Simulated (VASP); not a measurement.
All values below come from PBEsol GGA, VASP's PBE PAW potentials (set 64) (plane waves; VASP).

Input for VASP

KPOINTS:
```
Automatic mesh
0
Gamma
7 7 5
0 0 0
```

**INCAR**
```
ALGO  =  Normal
EDIFF  =  1E-6
ENCUT  =  400
GGA  =  PS
ISIF  =  2
ISMEAR  =  1
LASPH  =  .TRUE.
LCHARG  =  .FALSE.
LMAXMIX  =  6
LORBIT  =  11
LREAL  =  .FALSE.
LWAVE  =  .TRUE.
NELM  =  100
PREC  =  Accurate
SIGMA  =  0.1
SYSTEM  =  HgTe
```

File KPOINTS_OPT:
```
k-points along high-symmetry lines
15
Line-mode
Reciprocal
  0.000000   0.000000   0.000000 ! GAMMA
  0.500000   0.500000   0.000000 ! S

  0.000000   0.000000   0.000000 ! GAMMA
  0.000000   0.000000   0.500000 ! Z

  0.000000   0.000000   0.000000 ! GAMMA
  0.500000   0.000000   0.000000 ! X

  0.000000   0.000000   0.000000 ! GAMMA
  0.000000   0.500000   0.000000 ! Y

  0.000000   0.000000   0.000000 ! GAMMA
  0.500000   0.000000   0.500000 ! U

  0.000000   0.000000   0.000000 ! GAMMA
  0.000000   0.500000   0.500000 ! T

  0.500000   0.500000   0.000000 ! S
  0.500000   0.500000   0.500000 ! R

  0.000000   0.000000   0.500000 ! Z
  0.500000   0.500000   0.500000 ! R
```

POSCAR:
```
HgTe
1
    4.5641820431     0.0000000000     0.0000000000
    0.0000000000     4.5641820431     0.0000000000
    0.0000000000     0.0000000000     6.6005379316
Hg Te
2 2
Direct
  1.0000000000   1.0000000000   1.0000000000
  0.5000000000   0.5000000000   0.5000000000
  0.5000000000   0.0000000000   0.2500000000
  1.0000000000   0.5000000000   0.7500000000
```

POTCAR, in this order: Hg Te (PBE.64 set). Program: vasp_std.

Output of the run:

### OSZICAR
```
       N       E                     dE             d eps       ncg     rms          rms(c)
DAV:   1     0.206492645207E+03    0.20649E+03   -0.13896E+04  1320   0.115E+03
DAV:   2     0.913351700202E+00   -0.20558E+03   -0.20051E+03  1506   0.288E+02
DAV:   3    -0.908103384833E+01   -0.99944E+01   -0.99561E+01  1572   0.658E+01
DAV:   4    -0.921229872087E+01   -0.13126E+00   -0.13123E+00  1662   0.680E+00
DAV:   5    -0.921352021857E+01   -0.12215E-02   -0.12215E-02  1590   0.686E-01    0.108E+01
DAV:   6    -0.876568673477E+01    0.44783E+00   -0.12461E+00  1428   0.130E+01    0.834E+00
DAV:   7    -0.875468317773E+01    0.11004E-01   -0.40480E-01  1386   0.380E+00    0.290E+00
DAV:   8    -0.874816341514E+01    0.65198E-02   -0.50733E-02  1398   0.240E+00    0.906E-01
DAV:   9    -0.874811451381E+01    0.48901E-04   -0.44965E-03  1476   0.710E-01    0.287E-01
DAV:  10    -0.874800921474E+01    0.10530E-03   -0.55715E-04  1484   0.232E-01    0.513E-02
DAV:  11    -0.874802081082E+01   -0.11596E-04   -0.23316E-04  1410   0.130E-01    0.524E-02
DAV:  12    -0.874801604416E+01    0.47667E-05   -0.19753E-05  1482   0.435E-02    0.385E-02
DAV:  13    -0.874801412393E+01    0.19202E-05   -0.16612E-05  1446   0.285E-02    0.222E-02
DAV:  14    -0.874801453913E+01   -0.41520E-06   -0.19032E-06  1108   0.936E-03
   1 F= -.87480145E+01 E0= -.87479616E+01  d E =-.158734E-03
       N       E                     dE             ncg
       N       E                     dE             ncg
       N       E                     dE             ncg
       N       E                     dE             ncg
```

File OUTCAR:
```
------------------------ aborting loop because EDIFF is reached ----------------------------------------
  FORCE on cell =-STRESS in cart. coord.  units (eV):
  Direction    XX          YY          ZZ          XY          YZ          ZX
  --------------------------------------------------------------------------------------
  Total        0.3128516      0.3128516     -0.0272880      0.0000000      0.0000000     -0.0000000
  in kB        3.6453875      3.6453875     -0.3179630      0.0000000      0.0000000     -0.0000000
  external PRESSURE =       2.3242707 kB  Pullay stress =       0.0000000 kB
  volume of cell :      137.50
      direct lattice vectors                 reciprocal lattice vectors
     4.564182043  0.000000000  0.000000000     0.219097308  0.000000000  0.000000000
     0.000000000  4.564182043  0.000000000     0.000000000  0.219097308  0.000000000
     0.000000000  0.000000000  6.600537932     0.000000000  0.000000000  0.151502803
 POSITION                                       TOTAL-FORCE (eV/Angst)
 -----------------------------------------------------------------------------------
      0.00000      0.00000      0.00000         0.000000     -0.000000      0.000000
      2.28209      2.28209      3.30027        -0.000000     -0.000000      0.000000
      2.28209      0.00000      1.65013        -0.000000      0.000000      0.000000
      0.00000      2.28209      4.95040        -0.000000      0.000000     -0.000000
 -----------------------------------------------------------------------------------
    total drift:                               -0.000000      0.000000     -0.000000
  FREE ENERGIE OF THE ION-ELECTRON SYSTEM (eV)
  ---------------------------------------------------
  free  energy   TOTEN  =        -8.7480145391 eV

  energy  without entropy=       -8.7478558051  energy(sigma->0) =       -8.74796163

 total charge

# of ion       s       p       d       tot
------------------------------------------
    1        0.749   0.408   9.349  10.507
    2        0.749   0.408   9.349  10.507
    3        1.371   1.958   0.032   3.361
    4        1.371   1.958   0.032   3.361
--------------------------------------------------
tot          4.241   4.733  18.762  27.735
```
(Selected blocks of OUTCAR.)

The compound is HgTe in the zinc blende structure. This cell is a film held at an in-plane strain of -1 % and -1 %.
